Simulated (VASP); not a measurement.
Energy against volume of NbC (rock salt). These are SCAN meta-GGA, VASP's PBE PAW potentials (set 64) (plane waves; VASP) values and carry that method's errors. Settings: 520 eV cut-off, 14×14×14 Γ-centred mesh, first-order Methfessel-Paxton smearing of 0.10 eV, potentials Nb_sv C.

| V (Å³/atom) | E (eV/atom) |
|---|---|
| 10.843 | -22.25761 |
| 11.178 | -22.26830 |
| 11.514 | -22.25924 |
| 11.849 | -22.23323 |

Question: Fit these four points and predict the energy of the run at 10.508 Å³/atom.

Answer: A cubic in V^(−2/3), the third-order Birch-Murnaghan form, passes through the four points with V0 = 11.18 Å³/atom and B0 = 313 GPa, and gives -22.2240 eV/atom there. The run gave -22.2238 eV/atom, +0.1 meV/atom from the fit; all five points give B0 = 314 GPa.

The compound is NbC in the rock salt structure. It was relaxed first.
